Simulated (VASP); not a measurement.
A convergence study with VASP on Cr (space group no. 229 when undisturbed): a few settings are varied, all else stays as given below, so the limit is that of these other settings. One atom is moved off its site, so that forces are finite.

```xyz
2
Lattice="2.8714 0.0000 0.0000 0.0000 2.8714 0.0000 0.0000 0.0000 2.8714" Properties=species:S:1:pos:R:3 pbc="T T T"
Cr     0.0000     0.0000     0.0500
Cr     1.4357     1.4357     1.4357
```
Starting moments (μB, in the order of the record's atoms Cr Cr): 1.5 -1.5.

The numbers are results of PBE GGA, VASP's PBE PAW potentials (set 64) (plane waves; VASP 6.6.1), not measurements. The last row used: 300 eV cut-off, 17×17×17 Γ-centred mesh, tetrahedra with Blöchl corrections, potentials Cr_pv.

```csv
setting,E (eV/atom),pressure (GPa),largest force (eV/Å),irreducible k-points
5×5×5 mesh,-9.5251,-0.54,0.298,18
6×6×6 mesh,-9.5295,-2.57,0.239,40
7×7×7 mesh,-9.5234,-0.84,0.264,40
9×9×9 mesh,-9.5296,-1.62,0.266,75
11×11×11 mesh,-9.5322,-1.76,0.272,126
14×14×14 mesh,-9.5322,-1.83,0.275,288
17×17×17 mesh,-9.5324,-1.90,0.279,405
```

Left out are rungs that failed or repeat a setting and relaxations that didn't move; long series are thinned to 24 rows.

The structure is a typed Cr crystal (space group no. 229). The cell was not relaxed at this level, it is distorted from the ideal structure. The spin order is the one that the start imposed; others were not tried in this run.
